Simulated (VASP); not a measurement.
A convergence study with VASP on ZnSe (zinc blende): one setting is varied, all else stays as given below, so the limit is that of these other settings. ε∞ is the independent-particle value. The Γ-centred k-mesh is too coarse for it and gives the small direct gap at Γ too much weight, so the limit lies well above PBE's mesh-converged ε∞; only the convergence with the number of bands is judged here.

```
CELL_PARAMETERS angstrom
      0.00000     2.83500     2.83500
      2.83500     0.00000     2.83500
      2.83500     2.83500     0.00000
ATOMIC_POSITIONS crystal
  Zn 0.00000 0.00000 0.00000
  Se 0.25000 0.25000 0.25000
```

Computed with PBE GGA, VASP's PBE PAW potentials (set 64) (plane waves; VASP 6.6.1). The tightest run used: 550 eV cut-off, 7×7×7 Γ-centred mesh, Gaussian smearing of 0.050 eV, potentials Zn Se.

Problem. The settings run are NBANDS = 10; NBANDS = 11; NBANDS = 13; NBANDS = 17; NBANDS = 25; NBANDS = 41; NBANDS = 73; NBANDS = 137. From which on does the mean ε∞ stay within 0.05  of the tightest run?

Solution. From NBANDS = 25 on: it is off by 0.03 there and by no more than 0.05 in any finer run, while NBANDS = 17 is off by 0.08.
```json
[
 {"setting": "NBANDS = 10", "mean ε∞": "6.37", "bands": "10", "difference judged ()": "2.18"},
 {"setting": "NBANDS = 11", "mean ε∞": "7.49", "bands": "11", "difference judged ()": "1.05"},
 {"setting": "NBANDS = 13", "mean ε∞": "8.26", "bands": "13", "difference judged ()": "0.28"},
 {"setting": "NBANDS = 17", "mean ε∞": "8.46", "bands": "17", "difference judged ()": "0.08"},
 {"setting": "NBANDS = 25", "mean ε∞": "8.51", "bands": "25", "difference judged ()": "0.03"},
 {"setting": "NBANDS = 41", "mean ε∞": "8.53", "bands": "41", "difference judged ()": "0.01"},
 {"setting": "NBANDS = 73", "mean ε∞": "8.54", "bands": "73", "difference judged ()": "0.00"},
 {"setting": "NBANDS = 137", "mean ε∞": "8.54", "bands": "137", "difference judged ()": "0.00"}
]
```

Left out are rungs that failed or repeat a setting and relaxations that didn't move; long series are thinned to 24 rows.

The compound is ZnSe in the zinc blende structure. The cell was not relaxed at this level.
